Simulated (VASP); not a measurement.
Method: PBEsol GGA, VASP's PBE PAW potentials (set 64) (plane waves; VASP).

VASP ran on this input.

**INCAR**
```
SYSTEM = Na2Te
PREC = Accurate; ENCUT = 400; LREAL = F
LASPH = T
EDIFF = 1E-8; NELM = 100; ALGO = Normal
LMAXMIX = 4
ISMEAR = 0; SIGMA = 0.01
GGA = PS
IBRION = 8; NSW = 1
LWAVE = F; LCHARG = F
LEPSILON = T
```

POSCAR:
```
Na2Te
1
   -0.0000000000     3.6237318914     3.6237318914
    3.6237318914     0.0000000000     3.6237318914
    3.6237318914     3.6237318914    -0.0000000000
Na Te
2 1
Direct
  0.2500000000   0.2500000000   0.2500000000
  0.7500000000   0.7500000000   0.7500000000
  0.0000000000   1.0000000000   1.0000000000
```

### KPOINTS
```
Regular mesh
0
G
5 5 5
```

POTCAR, in this order: Na_pv Te (PBE.64 set). Program: vasp_std.

The run wrote:

### OUTCAR
```
 ion  position               nearest neighbor table
   1  0.250  0.250  0.250-   3 3.14   3 3.14   3 3.14   3 3.14
   2  0.750  0.750  0.750-   3 3.14   3 3.14   3 3.14   3 3.14
   3  0.000  0.000  0.000-   2 3.14   2 3.14   2 3.14   1 3.14   2 3.14   1 3.14   1 3.14   1 3.14
  LATTYP: Found a face centered cubic cell.
 ALAT       =     7.2474637828
 Subroutine PRICEL returns:
 Original cell was already a primitive cell.
 Subroutine GETGRP returns: Found 48 space group operations
The static configuration has the point symmetry O_h .
The dynamic configuration has the point symmetry O_h .
 Subroutine INISYM returns: Found 48 space group operations
 Subroutine IBZKPT returns following result:
 Found     10 irreducible k-points:

 Following reciprocal coordinates:
            Coordinates               Weight
  0.000000  0.000000  0.000000      1.000000
  0.200000  0.000000  0.000000      8.000000
  0.400000  0.000000  0.000000      8.000000
  0.200000  0.200000  0.000000      6.000000
  0.400000  0.200000  0.000000     24.000000
 -0.400000  0.200000  0.000000     24.000000
 -0.200000  0.200000  0.000000     12.000000
  0.400000  0.400000  0.000000      6.000000
 -0.400000  0.400000  0.000000     12.000000
 -0.400000  0.400000  0.200000     24.000000
 Subroutine IBZKPT_HF returns following result:
   k-points           NKPTS =     10   k-points in BZ     NKDIM =     10   number of bands    NBANDS=     14
   number of dos      NEDOS =    301   number of ions     NIONS =      3
   total plane-waves  NPLWV =  46656
   dimension x,y,z NGX =    36 NGY =   36 NGZ =   36
   dimension x,y,z NGXF=    72 NGYF=   72 NGZF=   72
   ions per type =               2   1
   PREC   = accura    normal or accurate (medium, high low for compatibility)
   ISTART =      0    job   : 0-new  1-cont  2-samecut
   ICHARG =      2    charge: 1-file 2-atom 10-const
   ISPIN  =      1    spin polarized calculation?
   LNONCOLLINEAR =      F non collinear calculations
   LSORBIT =      F    spin-orbit coupling
   INIWAV =      1    electr: 0-lowe 1-rand  2-diag
   ENCUT  =  400.0 eV  29.40 Ry    5.42 a.u.   8.36  8.36  8.36*2*pi/ulx,y,z
   NELM   =    100;   NELMIN=  2; NELMDL= -5     # of ELM steps
   EDIFF  = 0.1E-07   stopping-criterion for ELM
   LREAL  =      F    real-space projection
   NLSPLINE    = F    spline interpolate recip. space projectors
   LMAXMIX     =    4 max onsite mixed and CHGCAR
   VOSKOWN=      0    Vosko Wilk Nusair interpolation
   EDIFFG = 0.1E-06   stopping-criterion for IOM
   NSW    =      1    number of steps for IOM
   NBLOCK =      1;   KBLOCK =      1    inner block; outer block
   IBRION =      8    ionic relax: 0-MD 1-quasi-New 2-CG
   NFREE  =      0    steps in history (QN), initial steepest desc. (CG)
   ISIF   =      2    stress and relaxation
   ISYM   =      2    0-nonsym 1-usesym 2-fastsym
   TEIN   =    0.0    initial temperature
   TEBEG  =    0.0;   TEEND  =   0.0 temperature during run
   SMASS  =  -3.00    Nose mass-parameter (am)
   PSTRESS=    0.0 pullay stress
   NELECT =      20.0000    total number of electrons
   EFERMI =   0.00;   METHOD = LEGACY
   ISMEAR =     0;   SIGMA  =   0.01  broadening in eV -4-tet -1-fermi 0-gaus
   IALGO  =     38    algorithm
   LDIAG  =      T    sub-space diagonalisation (order eigenvalues)
   IMIX   =      4    mixing-type and parameters
     AMIX     =   0.40;   BMIX     =  1.00
     AMIX_MAG =   1.60;   BMIX_MAG =  1.00
     AMIN     =   0.10
   GGA     = PS    functional components
   VOSKOWN =     0    Vosko Wilk Nusair interpolation
   LHFCALC =     F    Hartree Fock is set to
   LHFONE  =     F    Hartree Fock one center treatment
   AEXX    =    0.0000 exact exchange contribution
   IVDW    =     0    specifies the selected vdW correction
   LEPSILON=     T    determine dielectric tensor
...
```

OSZICAR:
```
...
RMM:   3    -0.768225931126E+00   -0.10684E-04   -0.50060E-04   503   0.151E-01
RMM:   4    -0.768228318713E+00   -0.23876E-05   -0.23969E-05   533   0.432E-02
RMM:   5    -0.768228498060E+00   -0.17935E-06   -0.24317E-06   503   0.101E-02
RMM:   6    -0.768228521956E+00   -0.23896E-07   -0.59896E-07   539   0.422E-03
RMM:   7    -0.768228517877E+00    0.40790E-08   -0.13991E-07   516   0.153E-03
RMM:   8    -0.768228517658E+00    0.21883E-09   -0.65024E-08   435   0.779E-04
 Linear response to external field, progress :
  Direction:   1
       N       E                     dE             d eps       ncg     rms          rms(c)
RMM:   1    -0.102443595029E+01   -0.10244E+01   -0.28286E+00   821   0.568E+00
RMM:   2    -0.107411769273E+01   -0.49682E-01   -0.26336E-02   941   0.830E-01    0.218E+00
RMM:   3    -0.979481722820E+00    0.94636E-01   -0.11402E-01   752   0.130E+00    0.112E+00
RMM:   4    -0.102279627392E+01   -0.43315E-01   -0.15220E-01   748   0.154E+00    0.243E-01
RMM:   5    -0.106050841675E+01   -0.37712E-01   -0.56008E-03   884   0.610E-01    0.401E-02
RMM:   6    -0.106318886538E+01   -0.26804E-02   -0.78244E-04   814   0.144E-01    0.399E-02
RMM:   7    -0.106386398564E+01   -0.67512E-03   -0.12389E-04   752   0.605E-02    0.105E-02
RMM:   8    -0.106441358758E+01   -0.54960E-03   -0.55018E-06   878   0.298E-02    0.493E-03
RMM:   9    -0.106434463408E+01    0.68953E-04    0.30071E-06   868   0.863E-03    0.231E-03
RMM:  10    -0.106429369199E+01    0.50942E-04    0.79983E-07   951   0.210E-03    0.971E-04
RMM:  11    -0.106426663678E+01    0.27055E-04   -0.33580E-07   878   0.710E-04    0.987E-05
RMM:  12    -0.106426812129E+01   -0.14845E-05   -0.20156E-06   903   0.277E-04    0.125E-05
RMM:  13    -0.106426871188E+01   -0.59059E-06   -0.76149E-08   562   0.117E-04    0.627E-06
 Linear response to external field, progress :
  Direction:   2
       N       E                     dE             d eps       ncg     rms          rms(c)
RMM:   1    -0.102050742569E+01   -0.10205E+01   -0.27893E+00   826   0.570E+00
RMM:   2    -0.107408783078E+01   -0.53580E-01   -0.25592E-02   949   0.843E-01    0.218E+00
RMM:   3    -0.979516440235E+00    0.94571E-01   -0.11399E-01   754   0.130E+00    0.112E+00
RMM:   4    -0.102297680200E+01   -0.43460E-01   -0.15350E-01   751   0.154E+00    0.244E-01
RMM:   5    -0.106034978955E+01   -0.37373E-01   -0.56971E-03   886   0.610E-01    0.417E-02
RMM:   6    -0.106326620027E+01   -0.29164E-02   -0.91280E-04   812   0.149E-01    0.407E-02
RMM:   7    -0.106382338146E+01   -0.55718E-03   -0.14042E-04   747   0.641E-02    0.102E-02
RMM:   8    -0.106442016467E+01   -0.59678E-03   -0.53943E-06   874   0.311E-02    0.502E-03
RMM:   9    -0.106434061698E+01    0.79548E-04    0.28393E-06   874   0.941E-03    0.211E-03
RMM:  10    -0.106429547124E+01    0.45146E-04    0.41808E-07   969   0.225E-03    0.926E-04
RMM:  11    -0.106426786668E+01    0.27605E-04   -0.27587E-07   872   0.709E-04    0.142E-04
RMM:  12    -0.106426855511E+01   -0.68843E-06   -0.32321E-08   919   0.262E-04    0.195E-05
RMM:  13    -0.106426934970E+01   -0.79459E-06    0.24479E-07   543   0.114E-04    0.611E-06
 Linear response to external field, progress :
  Direction:   3
       N       E                     dE             d eps       ncg     rms          rms(c)
RMM:   1    -0.102240909629E+01   -0.10224E+01   -0.28084E+00   824   0.570E+00
RMM:   2    -0.107410340712E+01   -0.51694E-01   -0.26142E-02   947   0.840E-01    0.218E+00
RMM:   3    -0.979515799236E+00    0.94588E-01   -0.11400E-01   753   0.130E+00    0.112E+00
RMM:   4    -0.102297371090E+01   -0.43458E-01   -0.15349E-01   750   0.154E+00    0.244E-01
RMM:   5    -0.106035989569E+01   -0.37386E-01   -0.56953E-03   887   0.610E-01    0.417E-02
RMM:   6    -0.106325782790E+01   -0.28979E-02   -0.91092E-04   815   0.149E-01    0.407E-02
RMM:   7    -0.106382611011E+01   -0.56828E-03   -0.13983E-04   746   0.640E-02    0.102E-02
RMM:   8    -0.106441980201E+01   -0.59369E-03   -0.54451E-06   874   0.311E-02    0.502E-03
RMM:   9    -0.106433993417E+01    0.79868E-04    0.28827E-06   876   0.941E-03    0.210E-03
RMM:  10    -0.106429528487E+01    0.44649E-04    0.10223E-06   971   0.225E-03    0.924E-04
RMM:  11    -0.106426780723E+01    0.27478E-04   -0.71022E-08   869   0.709E-04    0.143E-04
RMM:  12    -0.106426854100E+01   -0.73377E-06   -0.15769E-08   920   0.263E-04    0.195E-05
RMM:  13    -0.106426936203E+01   -0.82103E-06    0.16901E-07   554   0.114E-04    0.613E-06
 Linear response DOF=           2
 Linear response progress:
  Degree of freedom:   1/  2
       N       E                     dE             d eps       ncg     rms          rms(c)
RMM:   1    -0.158820139794E+00   -0.15882E+00   -0.36168E-01   783   0.668E+00
RMM:   2    -0.162653108408E+00   -0.38330E-02   -0.24072E-02  1165   0.135E+00    0.173E-02
RMM:   3    -0.162866721735E+00   -0.21361E-03   -0.12472E-03  1368   0.308E-01    0.754E-03
RMM:   4    -0.162884404555E+00   -0.17683E-04   -0.60517E-05  1435   0.773E-02    0.336E-03
RMM:   5    -0.162895930621E+00   -0.11526E-04   -0.51315E-06  1405   0.238E-02    0.115E-03
RMM:   6    -0.162896703425E+00   -0.77280E-06    0.23430E-08  1455   0.652E-03    0.633E-04
RMM:   7    -0.162896091100E+00    0.61233E-06    0.11982E-07  1439   0.257E-03    0.235E-04
RMM:   8    -0.162895128215E+00    0.96288E-06    0.20569E-07  1534   0.104E-03    0.912E-05
RMM:   9    -0.162894662160E+00    0.46605E-06    0.42352E-08  1616   0.437E-04    0.272E-05
RMM:  10    -0.162894626793E+00    0.35367E-07   -0.14000E-10  1597   0.228E-04    0.180E-05
RMM:  11    -0.162894665420E+00   -0.38627E-07    0.17272E-08  1573   0.152E-04    0.395E-06
RMM:  12    -0.162894679256E+00   -0.13836E-07    0.54094E-09  1665   0.103E-04    0.374E-06
RMM:  13    -0.162894690925E+00   -0.11669E-07    0.84194E-09  1403   0.801E-05    0.247E-06
RMM:  14    -0.162894704163E+00   -0.13237E-07    0.74789E-09  1274   0.682E-05    0.128E-06
RMM:  15    -0.162894704897E+00   -0.73425E-09    0.18299E-09  1007   0.607E-05    0.177E-06
 Linear response progress:
  Degree of freedom:   2/  2
       N       E                     dE             d eps       ncg     rms          rms(c)
RMM:   1    -0.518983165654E-01   -0.51898E-01    0.91102E-02   929   0.917E-01
RMM:   2    -0.523643892160E-01   -0.46607E-03   -0.16459E-03   885   0.200E-01    0.547E-02
RMM:   3    -0.526399955176E-01   -0.27561E-03   -0.19616E-04   915   0.644E-02    0.282E-02
RMM:   4    -0.530480240842E-01   -0.40803E-03   -0.91313E-05   838   0.481E-02    0.110E-02
RMM:   5    -0.531074293773E-01   -0.59405E-04   -0.63091E-06   925   0.181E-02    0.674E-03
RMM:   6    -0.530820362752E-01    0.25393E-04   -0.54880E-07   858   0.435E-03    0.788E-04
RMM:   7    -0.530968468602E-01   -0.14811E-04   -0.13646E-07   789   0.199E-03    0.361E-04
RMM:   8    -0.530923515016E-01    0.44954E-05   -0.11729E-08   868   0.682E-04    0.155E-04
RMM:   9    -0.530913263888E-01    0.10251E-05    0.66649E-09   906   0.227E-04    0.433E-05
RMM:  10    -0.530917026251E-01   -0.37624E-06   -0.37967E-08   965   0.804E-05    0.543E-06
RMM:  11    -0.530917966121E-01   -0.93987E-07    0.15188E-07   993   0.409E-05    0.116E-05
RMM:  12    -0.530917436463E-01    0.52966E-07    0.10464E-07   959   0.288E-05    0.532E-06
RMM:  13    -0.530917385850E-01    0.50613E-08    0.54793E-08   690   0.248E-05    0.124E-06
 Linear response finished
```

### OUTCAR
```
------------------------ aborting loop because EDIFF is reached ----------------------------------------

 HEAD OF MICROSCOPIC STATIC DIELECTRIC TENSOR (INDEPENDENT PARTICLE, excluding Hartree and local field effects)
 ------------------------------------------------------
           5.084776    -0.000000     0.000000
           0.000000     5.084776     0.000000
          -0.000000    -0.000000     5.084776
 ------------------------------------------------------

 MACROSCOPIC STATIC DIELECTRIC TENSOR (including local field effects in DFT)
 ------------------------------------------------------
           4.540370    -0.000000    -0.000000
           0.000000     4.540370    -0.000000
           0.000000    -0.000000     4.540370
 ------------------------------------------------------

 PIEZOELECTRIC TENSOR (including local field effects)  for field in x, y, z        (e  Angst)
          XX          YY          ZZ          XY          YZ          ZX
  --------------------------------------------------------------------------------
  x     0.00000     0.00000     0.00000     0.00000     0.00000     0.00000
  y     0.00000     0.00000     0.00000     0.00000     0.00000     0.00000
  z     0.00000     0.00000     0.00000     0.00000     0.00000     0.00000

 PIEZOELECTRIC TENSOR (including local field effects)  for field in x, y, z        (C/m^2)
          XX          YY          ZZ          XY          YZ          ZX
  --------------------------------------------------------------------------------
  x     0.00000     0.00000     0.00000     0.00000     0.00000     0.00000
  y     0.00000     0.00000     0.00000     0.00000     0.00000     0.00000
  z     0.00000     0.00000     0.00000     0.00000     0.00000     0.00000

 BORN EFFECTIVE CHARGES (including local field effects) (in |e|, cummulative output)
 ---------------------------------------------------------------------------------
 ion    1
    1     1.01543     0.00000     0.00000
    2     0.00000     1.01543     0.00000
    3     0.00000     0.00000     1.01543
 ion    2
    1     1.01543     0.00000     0.00000
    2     0.00000     1.01543     0.00000
    3     0.00000     0.00000     1.01543
 ion    3
    1    -2.03086     0.00000     0.00000
    2     0.00000    -2.03086     0.00000
    3     0.00000     0.00000    -2.03086

   1 f  =    4.700277 THz    29.532708 2PiTHz  156.784348 cm-1    19.438773 meV
             X         Y         Z           dx          dy          dz
      1.811866  1.811866  1.811866    -0.668251   -0.231171    0.000000
      5.435598  5.435598  5.435598     0.668251    0.231171   -0.000000
      0.000000  0.000000  0.000000    -0.000000    0.000000    0.000000

   2 f  =    4.700277 THz    29.532708 2PiTHz  156.784348 cm-1    19.438773 meV
             X         Y         Z           dx          dy          dz
      1.811866  1.811866  1.811866    -0.231171    0.668251    0.000000
      5.435598  5.435598  5.435598     0.231171   -0.668251   -0.000000
      0.000000  0.000000  0.000000     0.000000   -0.000000    0.000000

   3 f  =    4.700277 THz    29.532708 2PiTHz  156.784348 cm-1    19.438773 meV
             X         Y         Z           dx          dy          dz
      1.811866  1.811866  1.811866     0.000000   -0.000000    0.707107
      5.435598  5.435598  5.435598    -0.000000   -0.000000   -0.707107
      0.000000  0.000000  0.000000    -0.000000   -0.000000    0.000000

   4 f  =    4.126420 THz    25.927062 2PiTHz  137.642556 cm-1    17.065494 meV
             X         Y         Z           dx          dy          dz
      1.811866  1.811866  1.811866     0.606321   -0.000000   -0.000000
      5.435598  5.435598  5.435598     0.606321   -0.000000    0.000000
      0.000000  0.000000  0.000000    -0.514538    0.000000    0.000000

   5 f  =    4.126420 THz    25.927062 2PiTHz  137.642556 cm-1    17.065494 meV
             X         Y         Z           dx          dy          dz
      1.811866  1.811866  1.811866     0.000000    0.000000    0.606321
      5.435598  5.435598  5.435598     0.000000    0.000000    0.606321
      0.000000  0.000000  0.000000     0.000000    0.000000   -0.514538

   6 f  =    4.126420 THz    25.927062 2PiTHz  137.642556 cm-1    17.065494 meV
             X         Y         Z           dx          dy          dz
      1.811866  1.811866  1.811866    -0.000000   -0.606321    0.000000
      5.435598  5.435598  5.435598    -0.000000   -0.606321    0.000000
      0.000000  0.000000  0.000000    -0.000000    0.514538    0.000000

   7 f/i=    0.000668 THz     0.004199 2PiTHz    0.022290 cm-1     0.002764 meV
             X         Y         Z           dx          dy          dz
      1.811866  1.811866  1.811866     0.352748    0.089128   -0.000000
      5.435598  5.435598  5.435598     0.352748    0.089128    0.000000
      0.000000  0.000000  0.000000     0.831341    0.210054    0.000000

   8 f/i=    0.000668 THz     0.004199 2PiTHz    0.022290 cm-1     0.002764 meV
             X         Y         Z           dx          dy          dz
      1.811866  1.811866  1.811866     0.000000    0.000000   -0.363833
      5.435598  5.435598  5.435598     0.000000    0.000000   -0.363833
      0.000000  0.000000  0.000000     0.000000    0.000000   -0.857468

   9 f/i=    0.000668 THz     0.004199 2PiTHz    0.022290 cm-1     0.002764 meV
             X         Y         Z           dx          dy          dz
      1.811866  1.811866  1.811866     0.089128   -0.352748   -0.000000
      5.435598  5.435598  5.435598     0.089128   -0.352748   -0.000000
      0.000000  0.000000  0.000000     0.210054   -0.831341    0.000000

 MACROSCOPIC STATIC DIELECTRIC TENSOR IONIC CONTRIBUTION
 ------------------------------------------------------
           3.331111     0.000000    -0.000000
           0.000000     3.331111    -0.000000
          -0.000000    -0.000000     3.331111
 ------------------------------------------------------

 ELASTIC MODULI CONTR FROM IONIC RELAXATION (kBar)
 Direction    XX          YY          ZZ          XY          YZ          ZX
 --------------------------------------------------------------------------------
 XX           0.0000      0.0000      0.0000      0.0000      0.0000      0.0000
...
```
(Selected blocks of OUTCAR.)

OUTCAR:
```
 val. band max:        0.7476880667   @ k =   0.0000   0.0000   0.0000

 cond. band min:       2.7608814976   @ k =   0.0000   0.0000   0.0000


 Fermi energy:         0.8097152801

 k-point     1 :       0.0000    0.0000    0.0000
  band No.  band energies     occupation
      1     -22.0369      2.00000
      2     -22.0369      2.00000
      3     -22.0369      2.00000
      4     -22.0154      2.00000
      5     -22.0153      2.00000
      6     -22.0153      2.00000
      7      -8.4784      2.00000
      8       0.7477      2.00000
      9       0.7477      2.00000
     10       0.7477      2.00000
     11       2.7609      0.00000
     12       6.4646      0.00000
     13       6.4646      0.00000
     14       6.4647      0.00000

 k-point     2 :       0.2000    0.0000    0.0000
  band No.  band energies     occupation
      1     -22.0352      2.00000
      2     -22.0348      2.00000
      3     -22.0347      2.00000
      4     -22.0182      2.00000
      5     -22.0177      2.00000
      6     -22.0177      2.00000
      7      -8.3984      2.00000
      8      -0.1375      2.00000
      9       0.6742      2.00000
     10       0.6742      2.00000
     11       3.7109      0.00000
     12       6.2702      0.00000
     13       6.6268      0.00000
     14       6.6268      0.00000

 k-point     3 :       0.4000    0.0000    0.0000
  band No.  band energies     occupation
      1     -22.0310      2.00000
      2     -22.0296      2.00000
      3     -22.0296      2.00000
      4     -22.0244      2.00000
      5     -22.0230      2.00000
      6     -22.0230      2.00000
      7      -8.2608      2.00000
      8      -1.0000      2.00000
      9       0.5654      2.00000
     10       0.5654      2.00000
     11       4.2080      0.00000
     12       6.2558      0.00000
     13       6.2558      0.00000
     14       6.6313      0.00000

 k-point     4 :       0.2000    0.2000    0.0000
  band No.  band energies     occupation
...
```

The dielectric response may not be converged in the k-mesh; for small gaps it tends to come out too large. Unless said otherwise, spin-orbit coupling is left out, though it shifts the bands of the heavy elements here.

The structure comes from a computed database's Na2Te entry (Fm-3m); how it stands against other phases isn't given here. It was relaxed first.
